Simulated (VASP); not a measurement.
These are PBE GGA with D3 dispersion (Becke-Johnson damping), VASP's PBE PAW potentials (set 64) (plane waves; VASP) values and carry that method's errors.

The input files of a VASP run:

INCAR:
```
# general
SYSTEM  = Te
PREC    = Accurate
ENCUT   = 520
LREAL   = .False.
LASPH   = .True.
ICHARG  = 11

# electronic loop
EDIFF   = 1E-7
NELM    = 100
ALGO    = Normal
LMAXMIX = 4

# smearing
ISMEAR  = 0
SIGMA   = 0.05

# functional
GGA     = PE
IVDW    = 12

# output
LWAVE   = .False.
LCHARG  = .False.
LORBIT  = 11
```

**KPOINTS**
```
k-points along high-symmetry lines
10
Line-mode
Reciprocal
  0.000000   0.000000   0.000000 ! GAMMA
  0.500000   0.000000   0.000000 ! M

  0.500000   0.000000   0.000000 ! M
  0.333333   0.333333   0.000000 ! K

  0.333333   0.333333   0.000000 ! K
  0.000000   0.000000   0.000000 ! GAMMA

  0.000000   0.000000   0.000000 ! GAMMA
  0.000000   0.000000   0.500000 ! A

  0.000000   0.000000   0.500000 ! A
  0.500000   0.000000   0.500000 ! L

  0.500000   0.000000   0.500000 ! L
  0.333333   0.333333   0.500000 ! H

  0.333333   0.333333   0.500000 ! H
  0.000000   0.000000   0.500000 ! A

  0.500000   0.000000   0.500000 ! L
  0.500000   0.000000   0.000000 ! M

  0.333333   0.333333   0.500000 ! H
  0.333333   0.333333   0.000000 ! K
```

File POSCAR:
```
Te
1
    2.1631737284    -3.7467265289     0.0000000000
    2.1631737284     3.7467265289     0.0000000000
    0.0000000000     0.0000000000     5.9741907573
Te
3
Direct
  1.0000000000   0.2819414760   0.6666670000
  0.7180585240   0.7180585240   0.0000000000
  0.2819414760   1.0000000000   0.3333330000
```

POTCAR, in this order: Te (PBE.64 set). Program: vasp_std. Read from the step before: CHGCAR.

The run wrote:

OSZICAR:
```
       N       E                     dE             d eps       ncg     rms          rms(c)
DAV:   1     0.787744243663E+02    0.78774E+02   -0.65616E+03  2340   0.110E+03
DAV:   2    -0.313559647718E+01   -0.81910E+02   -0.78430E+02  3154   0.154E+02
DAV:   3    -0.841238923169E+01   -0.52768E+01   -0.51938E+01  2820   0.449E+01
DAV:   4    -0.850689261398E+01   -0.94503E-01   -0.94395E-01  2937   0.722E+00
DAV:   5    -0.850853361659E+01   -0.16410E-02   -0.16410E-02  2872   0.911E-01
DAV:   6    -0.850861137023E+01   -0.77754E-04   -0.77753E-04  3438   0.148E-01
DAV:   7    -0.850861188874E+01   -0.51851E-06   -0.51819E-06  2811   0.976E-03
DAV:   8    -0.850861191118E+01   -0.22431E-07   -0.22374E-07  2270   0.141E-03
   1 F= -.98704438E+01 E0= -.98691147E+01  d E =-.265808E-02
```

OUTCAR:
```
 val. band max:        6.6190408594   @ k =   0.3333   0.3333   0.5000

 cond. band min:       6.8358467619   @ k =   0.3519   0.2963   0.5000



 k-point     1 :       0.0000    0.0000    0.0000
  band No.  band energies     occupation
      1      -7.2556      2.00000
      2      -3.8937      2.00000
      3      -3.8936      2.00000
      4       3.6596      2.00000
      5       4.0003      2.00000
      6       4.0003      2.00000
      7       4.8607      2.00000
      8       4.8607      2.00000
      9       5.5255      2.00000
     10       7.5956      0.00000
     11       7.5956      0.00000
     12       8.3032      0.00000
     13      11.4741      0.00000

 k-point     2 :       0.0556    0.0000    0.0000
  band No.  band energies     occupation
      1      -7.2312      2.00000
      2      -3.8953      2.00000
      3      -3.8855      2.00000
      4       3.3978      2.00000
      5       3.7858      2.00000
      6       3.8951      2.00000
      7       4.9994      2.00000
      8       5.1504      2.00000
      9       5.6561      2.00000
     10       7.4672      0.00000
     11       7.5661      0.00000
     12       8.2284      0.00000
     13      11.4151      0.00000

 k-point     3 :       0.1111    0.0000    0.0000
  band No.  band energies     occupation
      1      -7.1583      2.00000
      2      -3.9047      2.00000
      3      -3.8612      2.00000
      4       2.8677      2.00000
      5       3.4410      2.00000
      6       3.6891      2.00000
      7       5.2567      2.00000
      8       5.4741      2.00000
      9       5.9909      2.00000
     10       7.1976      0.00000
     11       7.4898      0.00000
     12       8.0867      0.00000
     13      11.1447      0.00000

 k-point     4 :       0.1667    0.0000    0.0000
  band No.  band energies     occupation
      1      -7.0388      2.00000
      2      -3.9335      2.00000
      3      -3.8218      2.00000
      4       2.3492      2.00000
...
```

The density is held fixed in this step, so its total energy and stress have no physical meaning. Unless said otherwise, spin-orbit coupling is left out, though it shifts the bands of the heavy elements here.

The band edges printed at the top of OUTCAR don't give the gap: the level at 6.619 eV, listed there as the valence band maximum, is the bottom of the conduction band (band 10) at H. With the 18 electrons filling nine bands, the valence band maximum is 6.601 eV, also at H, so the gap along this path is direct and only 0.018 eV.

The compound is Te in the trig structure. It was relaxed first, which changed the volume by -5 %.
